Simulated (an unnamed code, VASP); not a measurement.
# BAs: VASP beside the unnamed code, part 3 of 3

Wanted: the spread between two codes on one cell, functional and k mesh. The cell is taken from a series of runs on this material, whose earlier steps may have relaxed, scaled, displaced or heated it; both programs get it as it stands.

VASP 6.6.1 and the unnamed code.

So far: VASP: zone-centre phonons, PBE, pair 1; the unnamed code: zone-centre phonons, PBE, pair 1; Side by side; VASP: zone-centre phonons, PBE, pair 2; the unnamed code: zone-centre phonons, PBE, pair 2; Comparison.

## (8) VASP: zone-centre phonons, PBE, pair 3

Level of this step: PBE; plane waves and PAW (B, As) (VASP).

Second derivatives magnify differences that forces hide, and they need a tight electronic threshold.

Input file INCAR:

```
SYSTEM = BAs
PREC = Accurate
ENCUT = 500
EDIFF = 1E-08
NELM = 120
ISMEAR = 0
SIGMA = 0.01
LREAL = .FALSE.
ALGO = Normal
GGA = PE
NBANDS = 10
LORBIT = 11
LWAVE = .FALSE.
LCHARG = .FALSE.
ISIF = 2
IBRION = 8
LASPH = .TRUE.
GGA_COMPAT = .FALSE.
EFERMI = MIDGAP
NELMDL = -8
KPAR = 2
```

Input file POSCAR:

```
BAs
1.0
    3.4860023704      0.0000000000      0.0000000000
   -1.7430011852      3.0189666104      0.0000000000
    0.0000000000      0.0000000000     23.8000000000
B As
1 1
Direct
    0.3333333333      0.6666666667      0.4201680672
    0.6666666666      0.3333333334      0.4201680672
```

Input file KPOINTS:

```
Automatic mesh
0
Gamma
9 9 1
0 0 0
```

Potentials, in the order of the species: B and As (PBE family, release 64).

On the command line:

```sh
> mpirun -np 2 vasp_std
```

Numbers of over 12 decimals in the logs are rounded to 6 here.

Output:

```text
[... set-up lines as in an earlier step ...]
 entering main loop
       N       E                     dE             d eps       ncg     rms          rms(c)
DAV:   1     0.484774676463E+02    0.48477E+02   -0.23409E+03   240   0.495E+02
DAV:   2    -0.678547880652E+01   -0.55263E+02   -0.48250E+02   376   0.849E+01
DAV:   3    -0.109923428238E+02   -0.42069E+01   -0.42017E+01   348   0.350E+01
DAV:   4    -0.110414681296E+02   -0.49125E-01   -0.49114E-01   396   0.420E+00
[...]
DAV:  24    -0.105702288558E+02   -0.64419E-07   -0.24915E-10   284   0.649E-05    0.327E-05
DAV:  25    -0.105702288676E+02   -0.11824E-07    0.70173E-12   282   0.336E-05    0.806E-06
DAV:  26    -0.105702288684E+02   -0.75585E-09    0.10320E-10   288   0.122E-05
   1 F= -.10570229E+02 E0= -.10570229E+02  d E =0.000000E+00
 Linear response reoptimize wavefunctions to high precision
DAV:   1    -0.105702288679E+02    0.51728E-09    0.12182E-10   294   0.648E-06
DAV:   2    -0.105702288680E+02   -0.85606E-10    0.12969E-10   360   0.711E-07
 Linear response DOF=           4
 Linear response progress:
[...]
RMM:  10    -0.398171644474E-01   -0.77399E-07   -0.62947E-09  1676   0.208E-05    0.237E-06
RMM:  11    -0.398171777571E-01   -0.13310E-07   -0.13636E-09  1704   0.962E-06    0.543E-07
RMM:  12    -0.398171830396E-01   -0.52825E-08    0.68862E-10  1653   0.717E-06    0.174E-07
 first order change of Fermi-energy  -0.92498E-04
 force on displaced ion       2 direction 1 : -18.133   0.023   0.000
 Linear response progress:
  Degree of freedom:   4/  4
       N       E                     dE             d eps       ncg     rms          rms(c)
RMM:   1    -0.694282827834E-01   -0.69428E-01    0.63594E-02   446   0.110E+00
RMM:   2    -0.700536168076E-01   -0.62533E-03   -0.10380E-03   404   0.182E-01    0.420E-02
RMM:   3    -0.701599027763E-01   -0.10629E-03   -0.68955E-05   432   0.402E-02    0.265E-02
RMM:   4    -0.702628860334E-01   -0.10298E-03   -0.15879E-05   447   0.234E-02    0.312E-03
[...]
RMM:  13    -0.702595338918E-01   -0.53139E-07    0.21214E-10   517   0.476E-05    0.348E-06
RMM:  14    -0.702595748253E-01   -0.40933E-07    0.13187E-09   504   0.220E-05    0.203E-06
RMM:  15    -0.702595708755E-01    0.39498E-08    0.26916E-09   487   0.212E-05    0.862E-07
 first order change of Fermi-energy  -0.36004E-06
 force on displaced ion       2 direction 3 :   0.000   0.000  -1.302
 Linear response finished
```

From OUTCAR (step 8):

```text
  Total       -2.5347522     -2.5347522     -0.0045731      0.0000000      0.0000000      0.0000000
  in kB      -16.2137376    -16.2137376     -0.0292522      0.0000000      0.0000000      0.0000000
  external PRESSURE =     -10.8189091 kB  Pullay stress =       0.0000000 kB

 POSITION                                       TOTAL-FORCE (eV/Angst)
 -----------------------------------------------------------------------------------
     -0.00000      2.01264     10.00000         0.000000     -0.000000      0.000000
      1.74300      1.00632     10.00000        -0.000000      0.000000     -0.000000
 -----------------------------------------------------------------------------------
    total drift:                               -0.000000      0.000000     -0.000003

[... 2 further parts left out ...]
```

## (9) the unnamed code: zone-centre phonons, PBE, pair 3

The same cell, functional and mesh now go to the unnamed code, which takes its cutoff from its data sets.

The cell is taken from a series of runs on this material, whose earlier steps may have relaxed, scaled, displaced or heated it; both programs get it as it stands.

Input file input.yaml:

```yaml
crystal:
  lattice:
    - [3.4860023704, 0.0, 0.0]
    - [-1.7430011852, 3.0189666104, 0.0]
    - [0.0, 0.0, 23.8]
  atoms:
    - { symbol: B, position: [0.3333333333, 0.6666666667, 0.4201680672] }
    - { symbol: As, position: [0.6666666667, 0.3333333333, 0.4201680672] }
  periodic: [true, true, false]
kpoints:
  mp_grid: { grid: [9, 9, 1] }
hamiltonian:
  xc: pbe
  pseudopotentials: { kind: paw, paw: { folder: soft_1 } }
scf:
  occupations: { method: fixed }
output:
  eigenvalues: true
phonons:
  method: dfpt
```

On the command line:

```sh
> dft run input.yaml --threads 4 --pin off --max-ram 16384MiB --backend cpu --events-out ev --progress --plain --runs-dir out
```

Output:

```text
[...]
Crystal: 2 atoms, lattice volume = 250.474 Å³
Basis set: ecut = 420 eV, 4861 PW (Γ), exchange–correlation on 48×48×320 points (8 copies of the dense FFT grid, shifted against one another)
Bands: 13, of which v1, the nominal top of the filled ones, is band 9 counted from 1 (8 counted from 0)
Symmetry: 12 space group operations
[...]
k-point 24: bands = [... 5 lower, -16.6975, -11.7084, -9.4933, -6.5833, -2.4566, -0.2560, 1.0171, 1.3780]
  ° read free of the cell's end (the report's vacuum.weakly_bound_levels)
[...]
ASR residual: 1.581e-4 → 0.000e0 eV/Å²; symmetrization residual: 1.638e-6 eV/Å²
[...]
ASR residual per site (eV/Å²): 1.58e-4 4.53e-5
  Γ frequencies (cm⁻¹): 0.00 0.00 0.00 196.39 715.69 715.69
[...]
[key lines of the parts left out:]
SCF converged after 10 iterations
Free energy (F): -5011.266763 eV
Fermi energy:    -5.034662 eV
```

The job ended after 9.4 s (4 threads of Arm Neoverse V2, shared host; peak memory 0.72 GiB).

## (10) Differences

What differs besides the data sets and the points named for the pairs above, as far as they apply: the data sets hold 18 valence electrons in the unnamed code (on its PAW soft_1 files) and 8 in VASP. Total energies have different zeros and are not compared.

Both answers:

```csv
quantity,unnamed code,VASP,difference
optical mode 1 (cm⁻¹),196.4,193.5,+1.49 %
optical mode 2 to 3 (cm⁻¹),715.7,722.7,-0.97 %
```

Modes are paired by rising frequency, not by their patterns, so a pair may set unlike modes beside each other; they are those without the splitting of longitudinal modes. Where the cell holds vacuum, a pressure given here is an average over it and none of the material.

## (11) What came out

| Quantity | Value |
| --- | --- |
| r.m.s. difference of the optical zone-centre modes, each program's sorted by frequency (zone-centre phonons, PBE, pair 1) | 6.1 cm⁻¹ |
| difference in optical mode 1 (zone-centre phonons, PBE, pair 1) | +1.7 % |
| r.m.s. difference of the optical zone-centre modes, each program's sorted by frequency (zone-centre phonons, PBE, pair 2) | 6.1 cm⁻¹ |
| difference in optical mode 1 (zone-centre phonons, PBE, pair 2) | +1.7 % |
| r.m.s. difference of the optical zone-centre modes, each program's sorted by frequency (zone-centre phonons, PBE, pair 3) | 5.9 cm⁻¹ |
| difference in optical mode 1 (zone-centre phonons, PBE, pair 3) | +1.5 % |

**Reading.** The r.m.s. difference of the optical zone-centre modes, each program's sorted by frequency is 6.1 cm⁻¹ (zone-centre phonons, PBE, pair 1). The data sets hold unlike numbers of valence electrons (18 in the unnamed code and 8 in VASP), so part of the differences may come from the potentials. Among the rows given in per cent, the largest difference of the zone-centre phonons, PBE, pair 1 pair is in optical mode 1, +1.7 %. Among the rows given in per cent, the largest difference of the zone-centre phonons, PBE, pair 2 pair is in optical mode 1, +1.7 %. Among the rows given in per cent, the largest difference of the zone-centre phonons, PBE, pair 3 pair is in optical mode 1, +1.5 %. 2 further pairs of this series are not shown here. Such differences can come from data sets, numerical settings and the points named under the comparisons, not from the functional's error against experiment.

[Lines on the potential files, build, host, timing and source positions are cut from VASP's logs without a mark.]

[Logs are printed without paths, hosts, clocks, repeated set-up lines and the standing remarks that a program may print on its own settings, such as how far it seeks lower states.]

[Hosts, paths, dates, database ids (printed as entryN), source tags and the programs' standing remarks are cut or masked in the printed files.]

[VASP runs that did not converge can be left out without a line of their own.]
